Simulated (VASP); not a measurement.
Output of a VASP run:

**OSZICAR**
```
       N       E                     dE             d eps       ncg     rms          rms(c)
DAV:   1     0.497357700891E+02    0.49736E+02   -0.61389E+03  2404   0.938E+02
DAV:   2    -0.116981197113E+02   -0.61434E+02   -0.56581E+02  2652   0.183E+02
DAV:   3    -0.132314773915E+02   -0.15334E+01   -0.15077E+01  2856   0.285E+01
DAV:   4    -0.132428843778E+02   -0.11407E-01   -0.11401E-01  2692   0.294E+00
DAV:   5    -0.132430553832E+02   -0.17101E-03   -0.17099E-03  2840   0.375E-01    0.963E+00
DAV:   6    -0.119952452820E+02    0.12478E+01   -0.65554E+00  2568   0.289E+01    0.404E+00
DAV:   7    -0.119254115487E+02    0.69834E-01   -0.27688E-01  2428   0.607E+00    0.192E+00
DAV:   8    -0.118952820607E+02    0.30129E-01   -0.22340E-02  2640   0.121E+00    0.403E-01
DAV:   9    -0.118942697749E+02    0.10123E-02   -0.31112E-03  2572   0.670E-01    0.184E-01
DAV:  10    -0.118944004179E+02   -0.13064E-03   -0.24515E-04  2484   0.129E-01    0.341E-02
DAV:  11    -0.118943939683E+02    0.64496E-05   -0.89217E-06  2748   0.253E-02    0.107E-02
DAV:  12    -0.118943956559E+02   -0.16877E-05   -0.31481E-06  2432   0.128E-02    0.399E-03
DAV:  13    -0.118943958614E+02   -0.20550E-06   -0.40473E-07  1460   0.651E-03
   1 F= -.11894396E+02 E0= -.11894494E+02  d E =0.293760E-03
```

**OUTCAR**
```
------------------------ aborting loop because EDIFF is reached ----------------------------------------
  FORCE on cell =-STRESS in cart. coord.  units (eV):
  Direction    XX          YY          ZZ          XY          YZ          ZX
  --------------------------------------------------------------------------------------
  Total        2.7926052      3.2469371      2.9013549      0.0000000      0.0000000      0.0000000
  in kB       86.6431149    100.7391756     90.0171736      0.0000000      0.0000000      0.0000000
  external PRESSURE =      92.4664880 kB  Pullay stress =       0.0000000 kB
  volume of cell :       51.64
      direct lattice vectors                 reciprocal lattice vectors
     0.000000000  2.913354000  2.987777000    -0.168560330  0.171623496  0.167348500
     2.966297000  0.000000000  2.987777000     0.168560330 -0.171623496  0.167348500
     2.966297000  2.913354000  0.000000000     0.168560330  0.171623496 -0.167348500
 POSITION                                       TOTAL-FORCE (eV/Angst)
 -----------------------------------------------------------------------------------
      1.48315      1.45668      1.49389         0.393587     -0.000000      0.000000
      4.44945      4.37003      4.48167         0.393587      0.000000      0.000000
      0.07811      2.91335      2.98778        -0.787173      0.000000      0.000000
 -----------------------------------------------------------------------------------
    total drift:                               -0.000296     -0.000000     -0.000000
  FREE ENERGIE OF THE ION-ELECTRON SYSTEM (eV)
  ---------------------------------------------------
  free  energy   TOTEN  =       -11.8943958614 eV

  energy  without entropy=      -11.8946896217  energy(sigma->0) =      -11.89449378
```
(Selected blocks of OUTCAR.)

### POSCAR
```
AuAl2
1
    0.0000000000     2.9133540000     2.9877770000
    2.9662970000     0.0000000000     2.9877770000
    2.9662970000     2.9133540000     0.0000000000
Al Au
2 1
Direct
  0.2500000000   0.2500000000   0.2500000000
  0.7500000000   0.7500000000   0.7500000000
 -0.0131660000   0.0131660000   0.0131660000
```

**Question.** Write an INCAR and KPOINTS that could have produced this output.

**Answer.** This is not unique; one that fits is the input of the run itself, PBE GGA, plane waves, VASP's PBE PAW potentials (set 64).

### INCAR
```
# general
SYSTEM   =  AuAl2
PREC     =  Accurate
ENCUT    =  400
LREAL    =  .False.
LASPH    =  .True.   # aspherical one-centre terms

# electronic loop
EDIFF    =  1E-6   # SCF stop (eV)
NELM     =  100   # most electronic steps
ALGO     =  Normal   # blocked Davidson
LMAXMIX  =  6

# smearing
ISMEAR   =  1   # Methfessel-Paxton
SIGMA    =  0.1   # width (eV)

# functional
GGA      =  PE

# ions
ISIF     =  2

# output
LWAVE    =  .False.
LCHARG   =  .False.
```

KPOINTS:
```
kpoints
0
gamma
 8 8 8
```

POTCAR, in this order: Al Au (PBE.64 set). Program: vasp_std.

The compound is AuAl2 in the fluorite structure. The cell was not relaxed at this level, atoms are displaced from their ideal sites. The electron count is odd and the run is not spin-polarised, which forces a metal.
